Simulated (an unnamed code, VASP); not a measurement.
# SnTeS (1T-SnSTe 5 layers, AA): VASP beside the unnamed code

One calculation is typed for both programs; each brings its own data sets. How far apart do they land? The structure shown is the start of the unnamed-code relaxation below; VASP solves that cell, so the two are compared at the walk's first step.

Method: plane waves, with VASP 6.6.1 beside it; PBE with D3(BJ), in the unnamed code.

## Step 1: The structure

The cell holds 15 atoms: 5 Te, 5 Sn and 5 S. Cell: a = 3.742 Å, b = 3.742 Å, c = 80.553 Å, α = 90.0°, β = 90.0°, γ = 120.0°. Vacuum lies along c.

## Step 2: unnamed code: relaxation, PBE with D3(BJ)

The unnamed code runs on its default PAW (the set named soft_2) files.

The two programs are compared at the cell with which this relaxation starts, whose forces are those of its first step.

Input file input.yaml:

```yaml
crystal:
  lattice:
    - [3.7422765, 0.0, 0.0]
    - [-1.87113825, 3.240906517, 0.0]
    - [0.0, 0.0, 80.5526142394]
  atoms:
    - { symbol: Te, position: [0.6666666667, 0.3333333333, 0.3463574741] }
    - { symbol: Sn, position: [0.0, 0.0, 0.3654269441] }
    - { symbol: S, position: [0.3333333333, 0.6666666667, 0.3765305836] }
    - { symbol: Te, position: [0.6666666667, 0.3333333333, 0.4156354597] }
    - { symbol: Sn, position: [0.0, 0.0, 0.4347049297] }
    - { symbol: S, position: [0.3333333333, 0.6666666667, 0.4458085692] }
    - { symbol: Te, position: [0.6666666667, 0.3333333333, 0.4849134453] }
    - { symbol: Sn, position: [0.0, 0.0, 0.5039829152] }
    - { symbol: S, position: [0.3333333333, 0.6666666667, 0.5150865547] }
    - { symbol: Te, position: [0.6666666667, 0.3333333333, 0.5541914308] }
    - { symbol: Sn, position: [0.0, 0.0, 0.5732609008] }
    - { symbol: S, position: [0.3333333333, 0.6666666667, 0.5843645403] }
    - { symbol: Te, position: [0.6666666667, 0.3333333333, 0.6234694164] }
    - { symbol: Sn, position: [0.0, 0.0, 0.6425388864] }
    - { symbol: S, position: [0.3333333333, 0.6666666667, 0.6536425259] }
  periodic: [true, true, false]
kpoints:
  mp_grid: { grid: [12, 12, 1] }
hamiltonian:
  xc: pbe
  dispersion: d3bj
scf:
  occupations: { method: fermi_dirac, width: 0.05 }
  convergence: { dr2_threshold: 1.0e-09 }
relax:
  f_tol: 0.004
  max_steps: 90
  cell: {}
output:
  write_potential: true
  write_density: true
  volumetric_format: npy
```

Command:

```
$ dft run input.yaml --threads 4 --pin off --max-ram 12288MiB --backend cpu --events-out ev --progress --plain --runs-dir out
```

Numbers of over 12 decimals in the logs are rounded to 6 here.

The program printed:

```text
Warning: relax.cell: scf.convergence.dr2_threshold = 1e-9 eV is looser than the 1.24198485441e-10 eV advised for a relaxation that steers and ends on the stress (1e-10 eV for each atom of the cell: 15, times the square of relax.cell.stress_2d_tol = 0.05 N/m over 34.8 Å (the atoms' height at the walk's start and 5 Å past either face), 1.439e-2 GPa, over a crystal's default 0.05). What an SCF threshold leaves in a stress goes as its square root, and in the free energy as the threshold itself, and one threshold admits the most on a small cell: [figures from the program's tests cut] Set scf.convergence.dr2_threshold to 1.24198485441e-10 eV or tighter. [rest of the remark cut]
Engine: dft, aarch64-unknown-linux-gnu
Pseudopotentials: kind: paw
Pseudopotential: Te, paw, valence charge 16, recommended cutoff 420 eV (normal), Te.paw
Pseudopotential: Sn, paw, valence charge 14, recommended cutoff 420 eV (normal), Sn.paw
Pseudopotential: S, paw, valence charge 6, recommended cutoff 420 eV (normal), S.paw
Functional definition: PBE
  parameter kappa = 0.804
  parameter beta = 0.066725
  exchange = pbe_x(kappa = kappa, mu = beta*pi^2/3)
  correlation = pbe_c(beta = beta)
Crystal: 15 atoms, lattice volume = 976.972 Å³
Basis set: ecut = 420 eV, 19181 PW (Γ), exchange–correlation on 54×54×1080 points (8 copies of the dense FFT grid, shifted against one another)
Bands: 108, of which v1, the nominal top of the filled ones, is band 90 counted from 1 (89 counted from 0)
Symmetry: 6 space group operations
Space group: P3m1 (ITA 156), of the structure as read, at distance tolerance 9.9e-5 Å
k-points: 19 of 144 (time reversal used)
Non-local potential: Te, projectors of the file, l = 0: 2, l = 1: 2, l = 2: 2, l = 3: 2
Non-local potential: Sn, projectors of the file, l = 0: 2, l = 1: 2, l = 2: 2, l = 3: 2
Non-local potential: S, projectors of the file, l = 0: 2, l = 1: 2, l = 2: 2
PAW form: soft (Blöchl's): semilocal exchange-correlation on the pseudo side does not see the compensation charge
PAW one-centre angular grid: Te, 590 points (default); XC on 64 Gauss nodes
PAW one-centre angular grid: Sn, 590 points (default); XC on 64 Gauss nodes
PAW one-centre angular grid: S, 110 points (default); XC on 64 Gauss nodes
Initial density: superposition of atomic densities (neutral atoms: chi_scale 0, normalization atom), corrected by the library's trained network
Initial wavefunctions: pseudopotential atomic-orbital guess
Functional: x = pbe(κ = 0.804, μ = 0.219515), c = pbe(β = 0.066725)
SCF iter   1: F=—  HF=-69525.673265 eV  |F-HF|=—  |Δ(HF+E_count)|=         —  Δρ=2.97e-3  dr2=9.69e-1  ethr=1.77e-3  ⟨swp⟩=14.9  Hψ=14646  notcnv=0  defer=91
preconditioner: auto → LDOS  [metal: Δε(μ)=0.078 eV  Ē_g=16.089 eV  σ=0.050 eV  W_gap=0.37  n_scr=154 (ndim 8)  ℏωp=13.5 eV  f_vac=0.648  D(μ)=1.57/eV (n_scr^D=12)  β→1.0]
SCF iter   2: F=—  HF=-69525.682453 eV  |F-HF|=—  |Δ(HF+E_count)|=   9.19e-3  Δρ=2.56e-3  dr2=2.79e-1  ethr=5.38e-4  ⟨swp⟩=4.3  Hψ=4554  notcnv=0  defer=181
SCF iter   3: F=—  HF=-69525.633337 eV  |F-HF|=—  |Δ(HF+E_count)|=   4.91e-2  Δρ=8.21e-4  dr2=7.97e-2  ethr=1.55e-4  ⟨swp⟩=3.9  Hψ=3950  notcnv=0  defer=179
SCF iter   4: F=—  HF=-69525.627203 eV  |F-HF|=—  |Δ(HF+E_count)|=   6.13e-3  Δρ=5.25e-4  dr2=2.76e-2  ethr=4.43e-5  ⟨swp⟩=3.0  Hψ=3581  notcnv=0  defer=179
SCF iter   5: F=—  HF=-69525.624105 eV  |F-HF|=—  |Δ(HF+E_count)|=   3.10e-3  Δρ=2.40e-4  dr2=4.51e-3  ethr=1.54e-5  ⟨swp⟩=2.4  Hψ=2462  notcnv=0  defer=179
SCF iter   6: F=—  HF=-69525.623593 eV  |F-HF|=—  |Δ(HF+E_count)|=   5.11e-4  Δρ=9.38e-5  dr2=5.26e-4  ethr=2.50e-6  ⟨swp⟩=2.8  Hψ=3184  notcnv=0  defer=179
SCF iter   7: F=—  HF=-69525.623547 eV  |F-HF|=—  |Δ(HF+E_count)|=   4.62e-5  Δρ=3.32e-5  dr2=7.06e-5  ethr=2.92e-7  ⟨swp⟩=3.1  Hψ=3518  notcnv=0  defer=179
SCF iter   8: F=—  HF=-69525.623429 eV  |F-HF|=—  |Δ(HF+E_count)|=   1.18e-4  Δρ=1.82e-5  dr2=1.66e-5  ethr=3.92e-8  ⟨swp⟩=3.1  Hψ=3607  notcnv=0  defer=179
SCF iter   9: F=—  HF=-69525.623433 eV  |F-HF|=—  |Δ(HF+E_count)|=   4.11e-6  Δρ=8.44e-6  dr2=2.24e-6  ethr=9.24e-9  ⟨swp⟩=2.9  Hψ=3358  notcnv=0  defer=179
SCF iter  10: F=—  HF=-69525.623658 eV  |F-HF|=—  |Δ(HF+E_count)|=   2.24e-4  Δρ=4.40e-6  dr2=4.55e-7  ethr=1.24e-9  ⟨swp⟩=2.9  Hψ=3426  notcnv=0  defer=179
SCF iter  11: F=—  HF=-69525.623658 eV  |F-HF|=—  |Δ(HF+E_count)|=   8.73e-8  Δρ=2.33e-6  dr2=1.36e-7  ethr=2.53e-10  ⟨swp⟩=3.0  Hψ=3157  notcnv=0  defer=179
[...]
SCF converged after 5 iterations
Free energy (F): -69538.539771 eV
Harris-Foulkes:  -69538.539771 eV  (|F-HF|=1.79e-9)
Internal energy: -69538.490272 eV  (E = F + TS)
E sigma→0 (E₀):  -69538.515022 eV
Entropy (-TS):   -0.049499 eV (-3.300 meV/atom)
Fermi energy:    -5.129588 eV
--- Per-component energies (eV) ---
  E_band       = -4281.136130
  E_kinetic    = 2368.248823
  E_local      = -2274355.157862  (includes V_loc(G=0)·N_el)
  E_nonlocal   = -1563.524990
  E_hartree    = 1137213.934035
  E_xc         = -3012.528984
  E_vxc        = -1430.045689  (∫ρ·V_xc dr)
  E_paw        = -47012.627388  (= ΣΔE_a)
  E_vpaw       = -3728.528151  (= ΣTr[D̂ρ^β])
  E_aug_tail   = -0.000926  (compensation charges beyond the density's cutoff)
  E_ewald      = 1116828.520678
  E_disp       = -5.353659  (pairwise vdW)
  E_smearing   = -0.049499  (= −TS)
  E_closure    = -0.000000  (closes the sum)
  Σ components = -69538.539771   (vs F -69538.539771, Δ=0.00e0)
--- Forces (eV/Å), atoms counted from 1 ---
  atom   1  Te     0.00000000     0.00000000    -0.00032056
  atom   2  Sn    -0.00000000     0.00000000     0.00230425
  atom   3  S      0.00000000     0.00000000    -0.00189124
  atom   4  Te     0.00000000     0.00000000     0.00012380
  atom   5  Sn    -0.00000000    -0.00000000     0.00046687
  atom   6  S     -0.00000000     0.00000000    -0.00058991
  atom   7  Te     0.00000000     0.00000000    -0.00061957
  atom   8  Sn    -0.00000000    -0.00000000     0.00126566
  atom   9  S      0.00000000     0.00000000    -0.00082907
  atom  10  Te     0.00000000     0.00000000    -0.00066119
  atom  11  Sn    -0.00000000    -0.00000000     0.00279165
  atom  12  S      0.00000000     0.00000000    -0.00194355
  atom  13  Te     0.00000000     0.00000000     0.00012851
  atom  14  Sn    -0.00000000    -0.00000000     0.00225919
  atom  15  S      0.00000000     0.00000000    -0.00247807
  max |Σ_I F_I| component: 6.76e-6 eV/Å
--- 2D stress c σ (N/m, compression-positive) ---
        0.001763      -0.000000       0.000000
       -0.000000       0.001763       0.000000
        0.000000       0.000000       0.000000
  P = ½ c Tr σ = 0.0018 N/m
--- Band table (eV; the first three rows and the last of 19) ---
  k-point 0: bands = [... 86 lower, -4.8923, -4.8596, -4.8596, -4.8356, -4.8356, -4.6819, -4.2966, -3.9796, ... 14 higher]
  k-point 1: bands = [... 86 lower, -5.0311, -4.9846, -4.9459, -4.9182, -4.4714, -4.2951, -4.0560, -3.8558, ... 14 higher]
  k-point 2: bands = [... 86 lower, -5.2796, -5.2070, -5.1442, -5.0980, -4.2021, -4.1070, -3.9758, -3.8361, ... 14 higher]
  k-point 18: bands = [... 86 lower, -6.6063, -6.4216, -6.2355, -5.9445, -5.2365, -4.9766, -4.6307, -4.2834, ... 14 higher]
  the weakly bound empty levels are not read free of the cell's end (no_gap_told)
--- Relaxed structure (14 steps of the walk, 14 accepted, 2 SCFs on fresh bases) ---
  F+E_penalty+E_count = -69538.53977091 eV   max|allowed force component| = 2.791e-3 eV/Å   (the final SCF, on the basis selected at the relaxed cell)
  cell:  # Å, volume = 1035.1128 Å³
    - [3.852022, 0, 0]
    - [-1.926011, 3.335949, 0]
    - [0, 0, 80.5526142394]
  atoms:
    - { symbol: Te, position: [0.666667, 0.333333, 0.325967] }
    - { symbol: Sn, position: [0, 0, 0.349452] }
    - { symbol: S, position: [0.333333, 0.666667, 0.367377] }
    - { symbol: Te, position: [0.666667, 0.333333, 0.402866] }
    - { symbol: Sn, position: [0, 0, 0.426384] }
    - { symbol: S, position: [0.333333, 0.666667, 0.444424] }
    - { symbol: Te, position: [0.666667, 0.333333, 0.479593] }
    - { symbol: Sn, position: [0, 0, 0.503137] }
    - { symbol: S, position: [0.333333, 0.666667, 0.521170] }
    - { symbol: Te, position: [0.666667, 0.333333, 0.556437] }
    - { symbol: Sn, position: [0, 0, 0.579927] }
    - { symbol: S, position: [0.333333, 0.666667, 0.597955] }
    - { symbol: Te, position: [0.666667, 0.333333, 0.633404] }
    - { symbol: Sn, position: [0, 0, 0.657020] }
    - { symbol: S, position: [0.333333, 0.666667, 0.674800] }
```

It took 37 min on 4 threads of Arm Neoverse N1, shared host; peak memory 3.5 GiB.

(Continued in part 2 of 2.)

[Lines on the potential files, build, host, timing and source positions are cut from VASP's logs without a mark.]

[Logs are printed without paths, hosts, clocks, repeated set-up lines and the standing remarks that a program may print on its own settings, such as how far it seeks lower states.]

[Hosts, paths, dates, database ids (printed as entryN), source tags and the programs' standing remarks are cut or masked in the printed files.]

[VASP runs that did not converge can be left out without a line of their own.]
